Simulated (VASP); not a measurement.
Computed with LDA (Ceperley-Alder, Perdew-Zunger), VASP's LDA PAW potentials (set 64) (plane waves; VASP).

VASP input:

KPOINTS:
```
K-points
0
G
  7 7 4
0 0 0
```

**INCAR**
```
ALGO=Normal
EDIFF=1E-6
EDIFFG=-0.02
ENCUT=500
IBRION=2
ISIF=3
ISMEAR=0
LASPH=.True.
LCHARG=.False.
LMAXMIX=4
LREAL=.False.
LWAVE=.False.
NELM=100
NSW=40
PREC=Accurate
PSTRESS=200
SIGMA=0.05
SYSTEM=MgI2
```

**POSCAR**
```
MgI2
1
    1.8221635878    -3.1560779944     0.0000000000
    1.8221635878     3.1560779944     0.0000000000
    0.0000000000    -0.0000000000     5.9109326947
Mg I
1 2
Direct
  0.0000000000   0.0000000000   1.0000000000
  0.3333330000   0.6666670000   0.2778595509
  0.6666670000   0.3333330000   0.7221404491
```

POTCAR, in this order: Mg I (LDA.64 set). Program: vasp_std.

Q: Predict the energy per atom (σ→0).

A: 
| Property | Result |
|---|---|
| energy per atom (σ→0) | -2.632 eV/atom |

File OSZICAR:
```
...
DAV:   6    -0.792918707088E+01    0.10736E+00   -0.10517E-01   744   0.204E+00    0.487E+00
DAV:   7    -0.789857695740E+01    0.30610E-01   -0.12423E-01   764   0.212E+00    0.753E-01
DAV:   8    -0.789714064502E+01    0.14363E-02   -0.76140E-03   728   0.643E-01    0.216E-01
DAV:   9    -0.789705997211E+01    0.80673E-04   -0.57914E-04   796   0.170E-01    0.794E-02
DAV:  10    -0.789702844579E+01    0.31526E-04   -0.23878E-04   760   0.962E-02    0.305E-02
DAV:  11    -0.789702602738E+01    0.24184E-05   -0.15283E-05   760   0.293E-02    0.135E-02
DAV:  12    -0.789702598258E+01    0.44796E-07   -0.74986E-07   552   0.589E-03
   1 F= 0.58970653E+00 E0= 0.58970653E+00  d E =0.589707E+00
```

The compound is MgI2 in the 1T layered structure. It was relaxed first under an external pressure of 20 GPa. With PSTRESS set, F and E0 in the last line of OSZICAR include the pressure–volume term, so they are enthalpies; the energy per atom leaves that term out.
